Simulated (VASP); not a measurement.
Method: r2SCAN meta-GGA, VASP's PBE PAW potentials (set 64) (plane waves; VASP).

The input files of a VASP run:

### KPOINTS
```
Automatic
0
gamma
6 6 4
0 0 0
```

### POSCAR
```
ScCuS2
1
    3.7013811806     0.0000000000     0.0000000000
   -1.8506905903     3.2054901336    -0.0000000000
    0.0000000000    -0.0000000000     5.9207112877
Sc Cu S
1 1 2
Direct
  0.0000000000   0.0000000000   0.0044566863
  0.3333330000   0.6666670000   0.3976036382
  0.6666670000   0.3333330000   0.2640804720
  0.3333330000   0.6666670000   0.7766492035
```

**INCAR**
```
ALGO=Normal
EDIFF=1E-6
EDIFFG=-0.02
ENCUT=400
IBRION=2
ISIF=3
ISMEAR=0
LASPH=.True.
LCHARG=.False.
LMAXMIX=4
LMIXTAU=.True.
LREAL=.False.
LWAVE=.False.
METAGGA=R2SCAN
NELM=100
NSW=60
PREC=Accurate
SIGMA=0.05
SYSTEM=ScCuS2
```

POTCAR, in this order: Sc_sv Cu S (PBE.64 set). Program: vasp_std.

The run wrote:

OSZICAR:
```
...
DAV:   2    -0.444092940821E+02    0.50130E+00   -0.60382E+00  1181   0.896E+01    0.339E+00
DAV:   3    -0.442307535198E+02    0.17854E+00   -0.17860E+00  1454   0.375E+01    0.192E+00
DAV:   4    -0.441848573423E+02    0.45896E-01   -0.25578E-01  1519   0.911E+00    0.678E-01
DAV:   5    -0.441798386987E+02    0.50186E-02   -0.19896E-02  1675   0.278E+00    0.370E-01
DAV:   6    -0.441795699314E+02    0.26877E-03   -0.31334E-03  1216   0.445E-01    0.264E-01
DAV:   7    -0.441780252011E+02    0.15447E-02   -0.19481E-03  1630   0.870E-01    0.939E-02
DAV:   8    -0.441790239215E+02   -0.99872E-03   -0.15638E-03  1184   0.370E-01    0.214E-02
DAV:   9    -0.441792367179E+02   -0.21280E-03   -0.26649E-04  1166   0.157E-01    0.153E-02
DAV:  10    -0.441792275775E+02    0.91404E-05   -0.32131E-05  1606   0.746E-02    0.855E-03
DAV:  11    -0.441792391691E+02   -0.11592E-04   -0.77568E-06  1386   0.278E-02    0.597E-03
DAV:  12    -0.441792339151E+02    0.52540E-05   -0.23271E-06   979   0.328E-02    0.393E-03
DAV:  13    -0.441792361265E+02   -0.22115E-05   -0.66479E-07   714   0.133E-02    0.204E-03
DAV:  14    -0.441792409559E+02   -0.48294E-05   -0.46743E-07   719   0.733E-03    0.902E-04
DAV:  15    -0.441792387368E+02    0.22191E-05   -0.12673E-07   679   0.670E-03    0.627E-04
DAV:  16    -0.441792409416E+02   -0.22048E-05   -0.90405E-08   664   0.619E-03    0.557E-04
DAV:  17    -0.441792399709E+02    0.97066E-06   -0.56473E-08   684   0.612E-03
   2 F= -.44179240E+02 E0= -.44179240E+02  d E =-.126362E-01
       N       E                     dE             d eps       ncg     rms          rms(c)
DAV:   1    -0.442965831435E+02   -0.11734E+00   -0.25391E+00  1023   0.320E+01    0.271E+00
DAV:   2    -0.442489800869E+02    0.47603E-01   -0.13442E+00  1200   0.333E+01    0.156E+00
DAV:   3    -0.441889019010E+02    0.60078E-01   -0.33556E-01  1327   0.213E+01    0.550E-01
DAV:   4    -0.441873596855E+02    0.15422E-02   -0.47945E-02  1618   0.224E+00    0.384E-01
DAV:   5    -0.441856816920E+02    0.16780E-02   -0.82892E-03  1628   0.260E+00    0.148E-01
DAV:   6    -0.441856827776E+02   -0.10856E-05   -0.12748E-03  1254   0.336E-01    0.114E-01
DAV:   7    -0.441858074201E+02   -0.12464E-03   -0.45580E-04  1262   0.204E-01    0.378E-02
DAV:   8    -0.441857797150E+02    0.27705E-04   -0.30257E-04  1248   0.217E-01    0.179E-02
DAV:   9    -0.441858996979E+02   -0.11998E-03   -0.10079E-04  1116   0.815E-02    0.117E-02
DAV:  10    -0.441859013000E+02   -0.16021E-05   -0.38153E-06  1228   0.272E-02    0.977E-03
DAV:  11    -0.441859012458E+02    0.54195E-07   -0.35619E-07   719   0.740E-03
   3 F= -.44185901E+02 E0= -.44185901E+02  d E =-.192975E-01
       N       E                     dE             d eps       ncg     rms          rms(c)
DAV:   1    -0.441855057070E+02    0.39559E-03   -0.20581E-01  1245   0.750E+00    0.205E-01
DAV:   2    -0.441872701917E+02   -0.17645E-02   -0.23779E-02  1473   0.257E+00    0.112E-01
DAV:   3    -0.441872084440E+02    0.61748E-04   -0.26368E-03  1614   0.129E+00    0.746E-02
DAV:   4    -0.441871812725E+02    0.27172E-04   -0.21124E-04  1582   0.236E-01    0.423E-02
DAV:   5    -0.441871785417E+02    0.27308E-05   -0.50134E-05  1536   0.757E-02    0.166E-02
DAV:   6    -0.441871674953E+02    0.11046E-04   -0.15631E-05  1411   0.545E-02    0.112E-02
DAV:   7    -0.441871769841E+02   -0.94888E-05   -0.57713E-06  1371   0.353E-02    0.576E-03
DAV:   8    -0.441871662511E+02    0.10733E-04   -0.31670E-06  1067   0.192E-02    0.237E-03
DAV:   9    -0.441871763212E+02   -0.10070E-04   -0.18036E-06   755   0.156E-02    0.121E-03
DAV:  10    -0.441871698901E+02    0.64311E-05   -0.67260E-07   629   0.134E-02    0.655E-04
DAV:  11    -0.441871720309E+02   -0.21409E-05   -0.10046E-07   609   0.624E-03    0.321E-04
DAV:  12    -0.441871723266E+02   -0.29562E-06   -0.32011E-08   609   0.213E-03
   4 F= -.44187172E+02 E0= -.44187172E+02  d E =-.127108E-02
       N       E                     dE             d eps       ncg     rms          rms(c)
DAV:   1    -0.441868878174E+02    0.28421E-03   -0.64393E-02  1250   0.420E+00    0.115E-01
DAV:   2    -0.441874503503E+02   -0.56253E-03   -0.74725E-03  1481   0.144E+00    0.625E-02
DAV:   3    -0.441874248577E+02    0.25493E-04   -0.83458E-04  1624   0.730E-01    0.420E-02
DAV:   4    -0.441874173658E+02    0.74919E-05   -0.67218E-05  1580   0.130E-01    0.238E-02
DAV:   5    -0.441874182749E+02   -0.90909E-06   -0.14873E-05  1536   0.432E-02    0.952E-03
DAV:   6    -0.441874121023E+02    0.61725E-05   -0.48248E-06  1230   0.313E-02    0.612E-03
DAV:   7    -0.441874177972E+02   -0.56949E-05   -0.15501E-06   793   0.211E-02    0.300E-03
DAV:   8    -0.441874099920E+02    0.78052E-05   -0.11984E-06   694   0.134E-02    0.906E-04
DAV:   9    -0.441874166495E+02   -0.66576E-05   -0.55724E-07   564   0.110E-02    0.570E-04
DAV:  10    -0.441874133564E+02    0.32932E-05   -0.12641E-07   549   0.711E-03    0.341E-04
DAV:  11    -0.441874145651E+02   -0.12087E-05   -0.48563E-08   549   0.339E-03    0.314E-04
DAV:  12    -0.441874144019E+02    0.16329E-06   -0.19290E-08   549   0.250E-03
   5 F= -.44187414E+02 E0= -.44187414E+02  d E =-.151316E-02
       N       E                     dE             d eps       ncg     rms          rms(c)
DAV:   1    -0.441874109528E+02    0.36123E-05   -0.22665E-03  1255   0.787E-01    0.216E-02
DAV:   2    -0.441874335419E+02   -0.22589E-04   -0.26192E-04  1467   0.268E-01    0.116E-02
DAV:   3    -0.441874314362E+02    0.21057E-05   -0.28811E-05  1624   0.137E-01    0.783E-03
DAV:   4    -0.441874314586E+02   -0.22418E-07   -0.18057E-06   850   0.243E-02
   6 F= -.44187431E+02 E0= -.44187431E+02  d E =-.153021E-02
       N       E                     dE             d eps       ncg     rms          rms(c)
DAV:   1    -0.441874179023E+02    0.13534E-04   -0.96319E-02  1018   0.190E+00    0.690E-02
DAV:   2    -0.441877260571E+02   -0.30815E-03   -0.24572E-03  1451   0.484E-01    0.248E-02
DAV:   3    -0.441877525147E+02   -0.26458E-04   -0.11885E-04  1574   0.156E-01    0.224E-02
DAV:   4    -0.441877526600E+02   -0.14523E-06   -0.86442E-06  1598   0.516E-02
   7 F= -.44187753E+02 E0= -.44187753E+02  d E =-.321201E-03
       N       E                     dE             d eps       ncg     rms          rms(c)
DAV:   1    -0.441854069475E+02    0.23456E-02   -0.72219E-01  1008   0.521E+00    0.189E-01
DAV:   2    -0.441877232549E+02   -0.23163E-02   -0.18527E-02  1454   0.127E+00    0.666E-02
DAV:   3    -0.441879194437E+02   -0.19619E-03   -0.72028E-04  1407   0.234E-01    0.595E-02
DAV:   4    -0.441879033405E+02    0.16103E-04   -0.65758E-05  1465   0.684E-02    0.426E-02
DAV:   5    -0.441878998722E+02    0.34682E-05   -0.84357E-05  1528   0.941E-02    0.158E-02
DAV:   6    -0.441879111923E+02   -0.11320E-04   -0.29039E-05  1484   0.793E-02    0.841E-03
DAV:   7    -0.441879125115E+02   -0.13192E-05   -0.27350E-06  1075   0.340E-02    0.755E-03
DAV:   8    -0.441879131343E+02   -0.62277E-06   -0.14261E-06   763   0.154E-02
   8 F= -.44187913E+02 E0= -.44187913E+02  d E =-.481676E-03
       N       E                     dE             d eps       ncg     rms          rms(c)
DAV:   1    -0.441877173214E+02    0.19519E-03   -0.77039E-02  1008   0.170E+00    0.596E-02
DAV:   2    -0.441879614342E+02   -0.24411E-03   -0.20368E-03  1497   0.474E-01    0.263E-02
DAV:   3    -0.441879799672E+02   -0.18533E-04   -0.10986E-04  1574   0.206E-01    0.205E-02
DAV:   4    -0.441879773156E+02    0.26516E-05   -0.10218E-05  1640   0.596E-02    0.152E-02
DAV:   5    -0.441879726787E+02    0.46369E-05   -0.83949E-06  1306   0.233E-02    0.700E-03
DAV:   6    -0.441879739893E+02   -0.13106E-05   -0.27328E-06   918   0.127E-02    0.185E-03
DAV:   7    -0.441879729020E+02    0.10873E-05   -0.62844E-07   554   0.777E-03    0.137E-03
DAV:   8    -0.441879735036E+02   -0.60155E-06   -0.20814E-07   534   0.591E-03
   9 F= -.44187974E+02 E0= -.44187974E+02  d E =-.542045E-03
```

**OUTCAR**
```
------------------------ aborting loop because EDIFF is reached ----------------------------------------
  FORCE on cell =-STRESS in cart. coord.  units (eV):
  Direction    XX          YY          ZZ          XY          YZ          ZX
  --------------------------------------------------------------------------------------
  Total       -0.0383981     -0.0383981      0.0797419     -0.0000000     -0.0000000     -0.0000000
  in kB       -0.8492048     -0.8492048      1.7635550     -0.0000000     -0.0000000     -0.0000000
  external PRESSURE =       0.0217151 kB  Pullay stress =       0.0000000 kB
  volume of cell :       72.44
      direct lattice vectors                 reciprocal lattice vectors
     3.737757306 -0.000000000 -0.000000000     0.267540110  0.154464354  0.000000000
    -1.868878653  3.236992782  0.000000000     0.000000000  0.308928709  0.000000000
    -0.000000000 -0.000000000  5.987631742    -0.000000000 -0.000000000  0.167010939
 POSITION                                       TOTAL-FORCE (eV/Angst)
 -----------------------------------------------------------------------------------
      0.00000      0.00000      0.01489         0.000000     -0.000000     -0.006467
     -0.00000      2.15800      2.39963        -0.000000      0.000000     -0.000249
      1.86888      1.07900      1.56740        -0.000000      0.000000      0.007417
     -0.00000      2.15800      4.65698         0.000000      0.000000     -0.000701
 -----------------------------------------------------------------------------------
    total drift:                                0.000764     -0.000441     -0.009105
  FREE ENERGIE OF THE ION-ELECTRON SYSTEM (eV)
  ---------------------------------------------------
  free  energy   TOTEN  =       -44.1879735036 eV

  energy  without entropy=      -44.1879735036  energy(sigma->0) =      -44.18797350

 reached required accuracy - stopping structural energy minimisation
```
(Selected blocks of OUTCAR.)

CONTCAR:
```
ScCuS2
   1.00000000000000
     3.7377573057943025   -0.0000000000000000   -0.0000000000000000
    -1.8688786528971513    3.2369927821716709    0.0000000000000000
    -0.0000000000000000   -0.0000000000000000    5.9876317424356831
  Sc              Cu              S
     1     1     2
Direct
     0.0000000000000000    0.0000000000000000    0.0024867181891982
     0.3333330000000032    0.6666669999999968    0.4007643737409824
     0.6666669999999968    0.3333330000000032    0.2617722175803257
     0.3333330000000032    0.6666669999999968    0.7777666904895030
```

File OUTCAR:
```
 val. band max:        5.1583657415   @ k =   0.0000   0.0000   0.0000

 cond. band min:       6.2652934969   @ k =   0.5000   0.0000   0.5000


 Fermi energy:         5.5173048623

 k-point     1 :       0.0000    0.0000    0.0000
  band No.  band energies     occupation
      1     -46.8329      2.00000
      2     -24.5273      2.00000
      3     -24.4425      2.00000
      4     -24.4424      2.00000
      5      -9.6522      2.00000
      6      -7.9403      2.00000
      7      -0.8764      2.00000
      8       0.6439      2.00000
      9       0.6439      2.00000
     10       1.6817      2.00000
     11       2.4602      2.00000
     12       2.4602      2.00000
     13       3.0171      2.00000
     14       3.0172      2.00000
     15       5.0204      2.00000
     16       5.1583      2.00000
     17       5.1584      2.00000
     18       6.9206      0.00000
     19       6.9207      0.00000
     20       7.0526      0.00000
     21       8.1898      0.00000

 k-point     2 :       0.1667    0.0000    0.0000
  band No.  band energies     occupation
      1     -46.8311      2.00000
      2     -24.5212      2.00000
      3     -24.4697      2.00000
      4     -24.4483      2.00000
      5      -9.4385      2.00000
      6      -7.8946      2.00000
      7      -0.5658      2.00000
      8       0.2291      2.00000
      9       0.6500      2.00000
     10       1.5788      2.00000
     11       2.1006      2.00000
     12       2.4194      2.00000
     13       2.8294      2.00000
     14       3.0669      2.00000
     15       4.1342      2.00000
     16       4.6870      2.00000
     17       4.9428      2.00000
     18       6.8130      0.00000
     19       7.2749      0.00000
     20       7.3766      0.00000
     21       8.4246      0.00000

 k-point     3 :       0.3333    0.0000    0.0000
  band No.  band energies     occupation
      1     -46.8271      2.00000
      2     -24.5245      2.00000
      3     -24.5080      2.00000
...
```

Energy and stress use the plane-wave basis of the starting cell.

The structure comes from a computed database's ScCuS2 entry (P3m1); how it stands against other phases isn't given here. This run relaxes it. Symmetry was kept, so distortions that lower it aren't found. The start is the result of an earlier pass.
